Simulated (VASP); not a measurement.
Method: LDA (Ceperley-Alder, Perdew-Zunger), VASP's LDA PAW potentials (set 64) (plane waves; VASP).

VASP input:

**KPOINTS**
```
Automatic mesh
0
Gamma
6 6 6
0 0 0
```

**POSCAR**
```
K2S
1.0
  0.0000000000   3.0847575918   3.0847575918
  3.0847575918   0.0000000000   3.0847575918
  3.0847575918   3.0847575918   0.0000000000
K S
2 1
direct
  0.2500000000   0.2500000000   0.2500000000
  0.7500000000   0.7500000000   0.7500000000
  0.0000000000   0.0000000000   0.0000000000
```

**INCAR**
```
SYSTEM = K2S
PREC = Accurate
ENCUT = 500
EDIFF = 1E-6
NELM = 100
ALGO = Normal
LREAL = .FALSE.
LASPH = .TRUE.
ISMEAR = 0
SIGMA = 0.05
LWAVE = .FALSE.
LCHARG = .FALSE.
IBRION = 2
ISIF = 3
NSW = 40
EDIFFG = -0.02
PSTRESS = 300
```

POTCAR, in this order: K_sv S (LDA.64 set). Program: vasp_std.

**Question.** Predict the energy per atom (σ→0, without the pressure–volume term) and the band gap (on the k-mesh).

**Answer.** 
The energy per atom (σ→0) comes out as -2.749 eV/atom and the band gap (on the k-mesh) comes out as 2.73 eV. The pressure is 29.98 GPa, as set by PSTRESS (in kbar).

OSZICAR:
```
...
DAV:   8    -0.827649785280E+01   -0.17912E-01   -0.54912E-01   584   0.504E+00    0.287E+00
DAV:   9    -0.824655032627E+01    0.29948E-01   -0.19618E-01   568   0.271E+00    0.341E-01
DAV:  10    -0.824757343432E+01   -0.10231E-02   -0.91976E-03   776   0.584E-01    0.615E-01
DAV:  11    -0.824759307197E+01   -0.19638E-04   -0.15549E-04   712   0.971E-02    0.331E-01
DAV:  12    -0.824732344052E+01    0.26963E-03   -0.17260E-03   696   0.256E-01    0.972E-03
DAV:  13    -0.824733420008E+01   -0.10760E-04   -0.99202E-05   720   0.634E-02    0.346E-02
DAV:  14    -0.824733367666E+01    0.52342E-06   -0.34325E-06   696   0.170E-02
   1 F= 0.27453516E+01 E0= 0.27453516E+01  d E =0.274535E+01
```

The compound is K2S in the antifluorite structure. It was relaxed first under an external pressure of 30 GPa. Other structures, which may be more stable at this pressure, were not compared. F and E0 on the last line of OSZICAR include the pressure–volume term, so they are enthalpies per cell.
